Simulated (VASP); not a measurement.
# TaRu (Fm-3m) in VASP: single point with r2SCAN

Aim: the single point of TaRu with r2SCAN.

Program: VASP 6.6.1. These are calculated values, not measurements. Logs are shortened: lines on timing, memory, paths and dates and some standing lists are left out, and cuts for length are marked.

## 1. The cell of the first run

It takes space group Fm-3m (No. 225, cubic). Conventional cell: a = 5.168 Å, b = 5.168 Å, c = 5.168 Å, α = 90.00°, β = 90.00°, γ = 90.00°. Ta (site symmetry m-3m) has 6 Ru at 2.58 Å within 3.4 Å. Within 3.4 Å of Ru (site symmetry m-3m) lie 6 Ta at 2.58 Å.

## 2. Single point, r2SCAN

The input, POSCAR:

```
TaRu
1.0
    0.0000000000      2.5841313800      2.5841313800
    2.5841313800      0.0000000000      2.5841313800
    2.5841313800      2.5841313800      0.0000000000
Ta Ru
1 1
Direct
    0.0000000000      0.0000000000      0.0000000000
    0.5000000000      0.5000000000      0.5000000000
```

The input, INCAR.step1:

```
ALGO = Normal ; EDIFF = 1E-5
ENCUT = 620 ; GGA = PE
GGA_COMPAT = False ; ISMEAR = 0
LASPH = True ; LCHARG = False
LREAL = False ; LWAVE = True
NBANDS = 22 ; NELM = 120
PREC = Accurate ; SIGMA = 0.1
```

The input, INCAR.step2:

```
ALGO = Normal ; EDIFF = 1E-6
ENCUT = 620 ; GGA_COMPAT = False
ISIF = 2 ; ISMEAR = 0
ISTART = 1 ; LASPH = True
LCHARG = False ; LMIXTAU = True
LREAL = False ; LWAVE = False
METAGGA = R2SCAN ; NBANDS = 22
NELM = 120 ; PREC = Accurate
SIGMA = 0.1
```

The input, KPOINTS:

```
k-points
0
Gamma
  6 6 6
```

Potentials or basis: VASP PAW PBE potentials, release 64 (Ta_sv_GW, Ru_sv).

On the command line:

```
> cat potpaw_PBE.64/Ta_sv_GW/POTCAR potpaw_PBE.64/Ru_sv/POTCAR > POTCAR
> cp INCAR.step1 INCAR
> mpirun -np 1 vasp_std > vasp.out
> cp INCAR.step2 INCAR
> mpirun -np 1 vasp_std > vasp.out
```

OUTCAR:

```text
EDIFF = 1E-6
   ENCUT = 620
   ISIF = 2
   ISMEAR = 0
   ISTART = 1
   LASPH = True
   LREAL = False
   METAGGA = R2SCAN
   NELM = 120
   PREC = Accurate

 ion  position               nearest neighbor table
   1  0.000  0.000  0.000-   2 2.58   2 2.58   2 2.58   2 2.58   2 2.58   2 2.58
   2  0.500  0.500  0.500-   1 2.58   1 2.58   1 2.58   1 2.58   1 2.58   1 2.58

  LATTYP: Found a face centered cubic cell.
 ALAT       =     5.1682627600

  Lattice vectors:

 A1 = (   0.0000000000,   2.5841313800,   2.5841313800)
 A2 = (   2.5841313800,   0.0000000000,   2.5841313800)
 A3 = (   2.5841313800,   2.5841313800,   0.0000000000)

Analysis of symmetry for initial positions (statically):
=====================================================================
 Subroutine PRICEL returns:
 Original cell was already a primitive cell.

 Routine SETGRP: Setting up the symmetry group for a
 face centered cubic supercell.

 Subroutine GETGRP returns: Found 48 space group operations
 (whereof 48 operations were pure point group operations)
 out of a pool of 48 trial point group operations.

The static configuration has the point symmetry O_h .

Analysis of symmetry for dynamics (positions and initial velocities):
=====================================================================
 Subroutine PRICEL returns:
 Original cell was already a primitive cell.

 Routine SETGRP: Setting up the symmetry group for a
 face centered cubic supercell.

 Subroutine GETGRP returns: Found 48 space group operations
 (whereof 48 operations were pure point group operations)
 out of a pool of 48 trial point group operations.

The dynamic configuration has the point symmetry O_h .

 Subroutine INISYM returns: Found 48 space group operations
 (whereof 48 operations are pure point group operations),
 and found     1 'primitive' translations

----------------------------------------------------------------------------------------

                                     Primitive cell

  volume of cell :      34.5123

  direct lattice vectors                    reciprocal lattice vectors
     0.000000000  2.584131380  2.584131380    -0.193488614  0.193488614  0.193488614
     2.584131380  0.000000000  2.584131380     0.193488614 -0.193488614  0.193488614
     2.584131380  2.584131380  0.000000000     0.193488614  0.193488614 -0.193488614

  length of vectors
     3.654513645  3.654513645  3.654513645     0.335132111  0.335132111  0.335132111

  position of ions in fractional coordinates (direct lattice)
     0.000000000  0.000000000  0.000000000
     0.500000000  0.500000000  0.500000000

  ion indices of the primitive-cell ions
   primitive index   ion index
                 1           1
                 2           2

----------------------------------------------------------------------------------------

 KPOINTS: k-points

Automatic generation of k-mesh.
 Grid dimensions read from file:
 generate k-points for:    6    6    6

 Generating k-lattice:

  Cartesian coordinates                     Fractional coordinates (reciprocal lattice)
    -0.032248102  0.032248102  0.032248102     0.166666667  0.000000000  0.000000000
     0.032248102 -0.032248102  0.032248102     0.000000000  0.166666667  0.000000000
     0.032248102  0.032248102 -0.032248102     0.000000000  0.000000000  0.166666667

  Length of vectors
     0.055855352  0.055855352  0.055855352

  Shift w.r.t. Gamma in fractional coordinates (k-lattice)
     0.000000000  0.000000000  0.000000000

 Subroutine IBZKPT returns following result:
 ===========================================

 Found     16 irreducible k-points:

 Following reciprocal coordinates:
            Coordinates               Weight
  0.000000  0.000000  0.000000      1.000000
  0.166667  0.000000  0.000000      8.000000
  0.333333  0.000000  0.000000      8.000000
  0.500000  0.000000  0.000000      4.000000
  0.166667  0.166667  0.000000      6.000000
  0.333333  0.166667  0.000000     24.000000
[... 8 lines left out ...]
 -0.333333  0.333333  0.166667     24.000000
 -0.333333  0.500000  0.166667     12.000000
   k-points           NKPTS =     16   k-points in BZ     NKDIM =     16   number of bands    NBANDS=     22
   number of dos      NEDOS =    301   number of ions     NIONS =      2
   total plane-waves  NPLWV =  27000
   dimension x,y,z NGX =    30 NGY =   30 NGZ =   30
   dimension x,y,z NGXF=    60 NGYF=   60 NGZF=   60
   ions per type =               1   1
   NGX,Y,Z   is equivalent  to a cutoff of  13.65, 13.65, 13.65 a.u.
   NGXF,Y,Z  is equivalent  to a cutoff of  27.29, 27.29, 27.29 a.u.
 SYSTEM =  unknown system
   PREC   = accura    normal or accurate (medium, high low for compatibility)
   ISTART =      1    job   : 0-new  1-cont  2-samecut
   ICHARG =      0    charge: 1-file 2-atom 10-const
   ISPIN  =      1    spin polarized calculation?
   LNONCOLLINEAR =      F non collinear calculations
   LSORBIT =      F    spin-orbit coupling
   LASPH  =      T    aspherical Exc in radial PAW
   ENCUT  =  620.0 eV  45.57 Ry    6.75 a.u.   7.42  7.42  7.42*2*pi/ulx,y,z
   NELM   =    120;   NELMIN=  2; NELMDL=  0     # of ELM steps
   EDIFF  = 0.1E-05   stopping-criterion for ELM
   LREAL  =      F    real-space projection
   EDIFFG = 0.1E-04   stopping-criterion for IOM
   NSW    =      0    number of steps for IOM
   IBRION =     -1    ionic relax: 0-MD 1-quasi-New 2-CG
   NFREE  =      0    steps in history (QN), initial steepest desc. (CG)
   ISIF   =      2    stress and relaxation
   ISYM   =      2    0-nonsym 1-usesym 2-fastsym
   POTIM  = 0.5000    time-step for ionic-motion
   TEBEG  =    0.0;   TEEND  =   0.0 temperature during run
   PSTRESS=    0.0 pullay stress
   NELECT =      29.0000    total number of electrons
   NUPDOWN=      -1.0000    fix difference up-down
   EMIN   =  10.00;   EMAX   =-10.00  energy-range for DOS
   EFERMI =   0.00;   METHOD = LEGACY
   ISMEAR =     0;   SIGMA  =   0.10  broadening in eV -4-tet -1-fermi 0-gaus
   EFERMI_NEDOS =   21; number of points for ismear=-14 and -15
   IALGO  =     38    algorithm
   IMIX   =      4    mixing-type and parameters
     AMIX     =   0.40;   BMIX     =  1.00
     AMIX_MAG =   1.60;   BMIX_MAG =  1.00
  volume/ion in A,a.u.               =      17.26       116.45
  Fermi-wavevector in a.u.,A,eV,Ry     =   1.544838  2.919320 32.470631  2.386524
  Thomas-Fermi vector in A             =   2.650302
   LORBIT       =      0    0 simple, 1 ext, 2 COOP (PROOUT), +10 PAW based schemes
   METAGGA = R2SCAN    functional components
   LHFCALC =     F    Hartree Fock is set to
   AEXX    =    0.0000 exact exchange contribution
   IVDW    =     0    specifies the selected vdW correction
   LEPSILON=     F    determine dielectric tensor
   LRPA    =     F    only Hartree local field effects (RPA)
 non-spin polarized calculation
 Gauss-broadening in eV      SIGMA  =   0.10
  energy-cutoff  :      620.00
  volume of cell :       34.51
 maximum number of plane-waves:      1243
 NGX is ok and might be reduce to    30
   NGX = 15   NGY = 15   NGZ = 15

 number of electron      29.0000003 magnetization

 Free energy of the ion-electron system (eV)
  ---------------------------------------------------
  ext. energy  EPLUGINS =         0.00000000
  ---------------------------------------------------
  free energy    TOTEN  =       -75.89899496 eV

  energy without entropy =      -75.88674407  energy(sigma->0) =      -75.89286951

 E-fermi :  11.4396     XC(G=0): -13.9567

 val. band max:       11.0932900818   @ k =  -0.3333   0.3333   0.1667
 cond. band min:      11.4487985230   @ k =  -0.3333   0.1667   0.0000
 fundamental gap:      0.3555084412
 Fermi energy:        11.4395625202

 k-point     1 :       0.0000    0.0000    0.0000
  band No.  band energies     occupation
      1     -62.9332      2.00000
      2     -58.9602      2.00000
      3     -32.2579      2.00000
      4     -32.2579      2.00000
      5     -32.2579      2.00000
      6     -24.6163      2.00000
[... 14 lines left out ...]
     21      24.0106      0.00000
     22      24.0106      0.00000

 k-point     2 :       0.1667    0.0000    0.0000
  band No.  band energies     occupation
      1     -62.9303      2.00000
      2     -58.9621      2.00000
      3     -32.2624      2.00000
      4     -32.2560      2.00000
      5     -32.2560      2.00000
      6     -24.6603      2.00000
[... 14 lines left out ...]
     21      21.7332      0.00000
     22      25.7140      0.00000

 k-point     3 :       0.3333    0.0000    0.0000
  band No.  band energies     occupation
      1     -62.9245      2.00000
      2     -58.9658      2.00000
      3     -32.2713      2.00000
      4     -32.2520      2.00000
      5     -32.2520      2.00000
      6     -24.7470      2.00000
[... 14 lines left out ...]
     21      23.7003      0.00000
     22      26.6797      0.00000

 k-point     4 :       0.5000    0.0000    0.0000
  band No.  band energies     occupation
      1     -62.9216      2.00000
      2     -58.9677      2.00000
      3     -32.2758      2.00000
      4     -32.2500      2.00000
      5     -32.2500      2.00000
      6     -24.7897      2.00000
[... 14 lines left out ...]
     21      24.8407      0.00000
     22      26.4223      0.00000

 k-point     5 :       0.1667    0.1667    0.0000
  band No.  band energies     occupation
      1     -62.9296      2.00000
      2     -58.9623      2.00000
      3     -32.2664      2.00000
      4     -32.2664      2.00000
      5     -32.2508      2.00000
      6     -24.6932      2.00000
[... 217 lines left out ...]
 k-point    14 :       0.5000    0.3333    0.1667
  band No.  band energies     occupation
      1     -62.9222      2.00000
      2     -58.9654      2.00000
      3     -32.2947      2.00000
      4     -32.2868      2.00000
      5     -32.2599      2.00000
      6     -24.7341      2.00000
[... 14 lines left out ...]
     21      20.5119      0.00000
     22      22.3616      0.00000

 k-point    15 :      -0.3333    0.3333    0.1667
  band No.  band energies     occupation
      1     -62.9207      2.00000
      2     -58.9658      2.00000
      3     -32.3046      2.00000
      4     -32.2997      2.00000
      5     -32.2561      2.00000
      6     -24.7321      2.00000
[... 14 lines left out ...]
     21      20.8048      0.00000
     22      22.0358      0.00000

 k-point    16 :      -0.3333    0.5000    0.1667
  band No.  band energies     occupation
      1     -62.9206      2.00000
      2     -58.9648      2.00000
      3     -32.3279      2.00000
      4     -32.3043      2.00000
      5     -32.2654      2.00000
      6     -24.7001      2.00000
[... 14 lines left out ...]
     21      19.5054      0.00000
     22      21.1313      0.00000

------------------------ aborting loop because EDIFF is reached ----------------------------------------

  FORCE on cell =-STRESS in cart. coord.  units (eV):
  Direction    XX          YY          ZZ          XY          YZ          ZX
  --------------------------------------------------------------------------------------
  -------------------------------------------------------------------------------------
  Total       -0.0237625     -0.0237625     -0.0237625      0.0000000      0.0000000     -0.0000000
  in kB       -1.1031368     -1.1031368     -1.1031368      0.0000000      0.0000000     -0.0000000
  external PRESSURE =      -1.1031368 kB  Pullay stress =       0.0000000 kB

 VOLUME and BASIS-vectors are now :
 -----------------------------------------------------------------------------
  energy-cutoff  :      620.00
  volume of cell :       34.51
      direct lattice vectors                 reciprocal lattice vectors
     0.000000000  2.584131380  2.584131380    -0.193488614  0.193488614  0.193488614
     2.584131380  0.000000000  2.584131380     0.193488614 -0.193488614  0.193488614
     2.584131380  2.584131380  0.000000000     0.193488614  0.193488614 -0.193488614

 POSITION                                       TOTAL-FORCE (eV/Angst)
 -----------------------------------------------------------------------------------
      0.00000      0.00000      0.00000         0.000000      0.000000      0.000000
      2.58413      2.58413      2.58413        -0.000000     -0.000000     -0.000000
 -----------------------------------------------------------------------------------
    total drift:                                0.000000      0.000000      0.000000

  FREE ENERGIE OF THE ION-ELECTRON SYSTEM (eV)
  ---------------------------------------------------
  free  energy   TOTEN  =       -75.8989949563 eV

  energy  without entropy=      -75.8867440723  energy(sigma->0) =      -75.89286951
```

Run time: 46 s. Hardware: 1 thread of AMD EPYC 9R45 (Zen 5), shared host; peak memory 0.15 GiB.

What came out:

* Free energy: -75.8990 eV
* Pressure: -0.1 GPa
* Band gap on the k mesh: zero (an odd number of electrons rules out a gap without spin polarisation)

Caveat: the PAW data sets were made with another functional, which shifts forces and pressure a little; spin-orbit coupling is left out, which moves the levels of the heavy elements.

The gap in the log of VASP goes by the Fermi energy; the results here count the filled bands.